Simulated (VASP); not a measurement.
# Zn3Sb2 (P1) in VASP: further runs

One crystal, Zn3Sb2, is run at these levels: PBE, revPBE; tasks: single point.

Everything below comes from runs of VASP 6.6.1. Logs are shortened: lines on timing, memory, paths and dates and some standing lists are left out, and cuts for length are marked.

## 1. Starting point

The typed cell holds 5 atoms: a = 4.581 Å, b = 4.581 Å, c = 7.242 Å, α = 89.99°, β = 89.99°, γ = 120.01°.

The cell was built by a generator and needn't be a form met in nature.

## 2. Single point, PBE

Contents of INCAR:

```
  ALGO = Normal
  EDIFF = 1E-6
  ENCUT = 520
  GGA = PE
  ISIF = 2
  ISMEAR = -1
  LASPH = True
  LCHARG = False
  LREAL = False
  LWAVE = False
  NBANDS = 31
  NELM = 100
  PREC = Accurate
  SIGMA = 0.1
```

Contents of KPOINTS:

```
Automatic mesh
0
Gamma
  5 5 3
  0 0 0.5
```

Contents of POSCAR:

```
Zn3Sb2
1.0
    4.5805928000     -0.0007721800      0.0002670600
   -2.2909645500      3.9673555900      0.0004581100
    0.0004221000      0.0010802500      7.2417206000
Zn Sb
3 2
Direct
    0.3584000000      0.7057320000      0.6393130000
    0.6747370000      0.3319170000      0.3849940000
    0.9949570000      0.0121130000      0.0168440000
    0.2987780000      0.6621980000      0.2238450000
    0.6649420000      0.3496100000      0.7654330000
```

Potentials or basis: VASP PAW PBE potentials, release 64 (Zn, Sb).

Run with:

```
$ cat potpaw_PBE.64/Zn/POTCAR potpaw_PBE.64/Sb/POTCAR > POTCAR
$ mpirun -np 1 vasp_std > vasp.out
```

OUTCAR:

```text
EDIFF = 1E-6
   ENCUT = 520
   GGA = PE
   ISIF = 2
   ISMEAR = -1
   LASPH = True
   LREAL = False
   NELM = 100
   PREC = Accurate

 ion  position               nearest neighbor table
   1  0.358  0.706  0.639-   5 2.71   5 2.79   5 2.90   4 3.02
   2  0.675  0.332  0.385-   4 2.74   5 2.76   4 2.91   4 3.04
   3  0.995  0.012  0.017-   4 2.98   4 3.00   4 3.14   5 3.20   5 3.21   5 3.22
   4  0.299  0.662  0.224-   2 2.74   2 2.91   3 2.98   3 3.00   1 3.02   2 3.04   3 3.14
   5  0.665  0.350  0.765-   1 2.71   2 2.76   1 2.79   1 2.90   3 3.20   3 3.21   3 3.22

  LATTYP: Found a triclinic cell.
 ALAT       =     4.5799762005
 B/A-ratio  =     2.3455112891
 C/A-ratio  =     1.0002918875
 COS(alpha) =     0.0000200583
 COS(beta)  =     0.5000113287
 COS(gamma) =     0.6396658306

  Lattice vectors:

 A1 = (  -2.2896282500,  -3.9665834100,  -0.0007251700)
 A2 = (  -6.8706431500,  -3.9668914800,  -7.2427128300)
 A3 = (   2.2909645500,  -3.9673555900,  -0.0004581100)

Analysis of symmetry for initial positions (statically):
=====================================================================
 Subroutine PRICEL returns:
 Original cell was already a primitive cell.

 Routine SETGRP: Setting up the symmetry group for a
 triclinic supercell.

 Subroutine GETGRP returns: Found  1 space group operations
 (whereof  1 operations were pure point group operations)
 out of a pool of  2 trial point group operations.

The static configuration has the point symmetry C_1 .

Analysis of symmetry for dynamics (positions and initial velocities):
=====================================================================
 Subroutine PRICEL returns:
 Original cell was already a primitive cell.

 Routine SETGRP: Setting up the symmetry group for a
 triclinic supercell.

 Subroutine GETGRP returns: Found  1 space group operations
 (whereof  1 operations were pure point group operations)
 out of a pool of  2 trial point group operations.

The dynamic configuration has the point symmetry C_1 .

 Subroutine INISYM returns: Found  1 space group operations
 (whereof  1 operations are pure point group operations),
 and found     1 'primitive' translations

----------------------------------------------------------------------------------------

                                     Primitive cell

  volume of cell :     131.5898
[... 95 lines left out ...]
   EDIFF  = 0.1E-05   stopping-criterion for ELM
   LREAL  =      F    real-space projection
   EDIFFG = 0.1E-04   stopping-criterion for IOM
   NSW    =      0    number of steps for IOM
   IBRION =     -1    ionic relax: 0-MD 1-quasi-New 2-CG
   NFREE  =      0    steps in history (QN), initial steepest desc. (CG)
   ISIF   =      2    stress and relaxation
   ISYM   =      2    0-nonsym 1-usesym 2-fastsym
   POTIM  = 0.5000    time-step for ionic-motion
   TEBEG  =    0.0;   TEEND  =   0.0 temperature during run
   PSTRESS=    0.0 pullay stress
   NELECT =      46.0000    total number of electrons
   NUPDOWN=      -1.0000    fix difference up-down
   EMIN   =  10.00;   EMAX   =-10.00  energy-range for DOS
   EFERMI =   0.00;   METHOD = LEGACY
   ISMEAR =    -1;   SIGMA  =   0.10  broadening in eV -4-tet -1-fermi 0-gaus
   EFERMI_NEDOS =   21; number of points for ismear=-14 and -15
   IALGO  =     38    algorithm
   IMIX   =      4    mixing-type and parameters
     AMIX     =   0.40;   BMIX     =  1.00
     AMIX_MAG =   1.60;   BMIX_MAG =  1.00
  volume/ion in A,a.u.               =      26.32       177.60
  Fermi-wavevector in a.u.,A,eV,Ry     =   1.153241  2.179309 18.095265  1.329964
  Thomas-Fermi vector in A             =   2.289886
   LORBIT       =      0    0 simple, 1 ext, 2 COOP (PROOUT), +10 PAW based schemes
   GGA     = PE    functional components
   LHFCALC =     F    Hartree Fock is set to
   AEXX    =    0.0000 exact exchange contribution
   IVDW    =     0    specifies the selected vdW correction
   LEPSILON=     F    determine dielectric tensor
   LRPA    =     F    only Hartree local field effects (RPA)
 non-spin polarized calculation
  energy-cutoff  :      520.00
  volume of cell :      131.59
 maximum number of plane-waves:      3590
 NGX is ok and might be reduce to    36
   NGX = 17   NGY = 17   NGZ = 27

 number of electron      46.0000017 magnetization

 Free energy of the ion-electron system (eV)
  ---------------------------------------------------
  ext. energy  EPLUGINS =         0.00000000
  ---------------------------------------------------
  free energy    TOTEN  =       -10.95628603 eV

  energy without entropy =      -10.87876150  energy(sigma->0) =      -10.91752376

 E-fermi :   3.2254     XC(G=0):  -9.3524

 val. band max:        3.2060802642   @ k =   0.2000  -0.0000   0.1667
 cond. band min:       3.2701342558   @ k =  -0.0000  -0.4000   0.1667
 fundamental gap:      0.0640539916
 Fermi energy:         3.2253538616

 k-point     1 :      -0.0000    0.0000    0.1667
  band No.  band energies     occupation
      1      -7.0710      2.00000
      2      -6.0291      2.00000
      3      -3.8859      2.00000
      4      -3.8772      2.00000
      5      -3.8524      2.00000
      6      -3.8320      2.00000
[... 805 lines left out ...]
     30       9.2803      0.00000
     31       9.6646      0.00000

 [... further k-points ...]

------------------------ aborting loop because EDIFF is reached ----------------------------------------

  FORCE on cell =-STRESS in cart. coord.  units (eV):
  Direction    XX          YY          ZZ          XY          YZ          ZX
  --------------------------------------------------------------------------------------
  -------------------------------------------------------------------------------------
  Total       -3.9857456     -3.4447912     -2.1140145      0.0899231      0.2058936     -0.3592259
  in kB      -48.5286124    -41.9421996    -25.7392723      1.0948630      2.5068661     -4.3737699
  external PRESSURE =     -38.7366948 kB  Pullay stress =       0.0000000 kB

 VOLUME and BASIS-vectors are now :
 -----------------------------------------------------------------------------
  energy-cutoff  :      520.00
  volume of cell :      131.59
      direct lattice vectors                 reciprocal lattice vectors
     4.580592800 -0.000772180  0.000267060     0.218333610  0.126077576 -0.000031533
    -2.290964550  3.967355590  0.000458110     0.000042497  0.252081608 -0.000037606
     0.000422100  0.001080250  7.241720600    -0.000008054 -0.000020596  0.138088733

 POSITION                                       TOTAL-FORCE (eV/Angst)
 -----------------------------------------------------------------------------------
      0.02515      2.80030      4.63015        -0.133186     -0.265824     -0.226760
      2.33045      1.31673      2.78835        -0.173189     -0.041082     -0.024782
      4.52975      0.04731      0.12225         0.053100      0.008195      0.124101
     -0.14840      2.62719      1.62141         0.118389      0.077267     -0.059787
      2.24521      1.38734      5.54339         0.134887      0.221444      0.187227
 -----------------------------------------------------------------------------------
    total drift:                                0.002989      0.002405      0.002354

  FREE ENERGIE OF THE ION-ELECTRON SYSTEM (eV)
  ---------------------------------------------------
  free  energy   TOTEN  =       -10.9562860300 eV

  energy  without entropy=      -10.8787614959  energy(sigma->0) =      -10.91752376
```

OSZICAR:

```text
N       E                     dE             d eps       ncg     rms          rms(c)
DAV:   1     0.261368265823E+03    0.26137E+03   -0.20453E+04  2356   0.166E+03
DAV:   2     0.697019018711E+01   -0.25440E+03   -0.24680E+03  2447   0.346E+02
DAV:   3    -0.110593215469E+02   -0.18030E+02   -0.17775E+02  2825   0.964E+01
DAV:   4    -0.114060490180E+02   -0.34673E+00   -0.34627E+00  2538   0.133E+01
DAV:   5    -0.114108301944E+02   -0.47812E-02   -0.47810E-02  3108   0.141E+00    0.446E+00
DAV:   6    -0.109719639284E+02    0.43887E+00   -0.16839E+00  3017   0.195E+01    0.332E+00
DAV:   7    -0.109581014287E+02    0.13862E-01   -0.30168E-01  2706   0.440E+00    0.164E+00
DAV:   8    -0.109563027012E+02    0.17987E-02   -0.18062E-02  2629   0.140E+00    0.428E-01
DAV:   9    -0.109561919464E+02    0.11075E-03   -0.27348E-03  2709   0.131E+00    0.870E-02
DAV:  10    -0.109562086463E+02   -0.16700E-04   -0.78825E-04  2608   0.704E-01    0.344E-02
DAV:  11    -0.109562672444E+02   -0.58598E-04   -0.24841E-04  2570   0.144E-01    0.171E-02
DAV:  12    -0.109562838962E+02   -0.16652E-04   -0.64021E-05  2580   0.169E-01    0.116E-02
DAV:  13    -0.109562858878E+02   -0.19916E-05   -0.12672E-05  2636   0.743E-02    0.574E-03
DAV:  14    -0.109562860300E+02   -0.14213E-06   -0.43934E-06  2615   0.469E-02
   1 F= -.10956286E+02 E0= -.10917524E+02  d E =-.775245E-01
```

It took 2 min on 1 thread of Intel Xeon 6975P-C (Granite Rapids), shared host; peak memory 0.31 GiB.

Results:

```yaml
Free_energy: -10.9563 eV
Pressure: -3.9 GPa
Largest_force: 0.374 eV/Å
Band_gap_on_the_k_mesh: none (metal or under the smearing width)
```

Forces on the atoms (eV/Å):
```
Zn  -0.133 -0.266 -0.227
Zn  -0.173 -0.041 -0.025
Zn   0.053  0.008  0.124
Sb   0.118  0.077 -0.060
Sb   0.135  0.221  0.187
```

Stress tensor (GPa, compression positive):
```
-4.85  0.11 -0.44
 0.11 -4.19  0.25
-0.44  0.25 -2.57
```

Levels at points of the mesh, in eV from the Fermi level:
```tsv
k point	band 21	band 22	band 23	band 24	band 25	band 26
(0.00, 0.00, 0.50)	-0.31	0.17	0.22	0.32	1.55	2.35
```

[end of part 1 of 2]
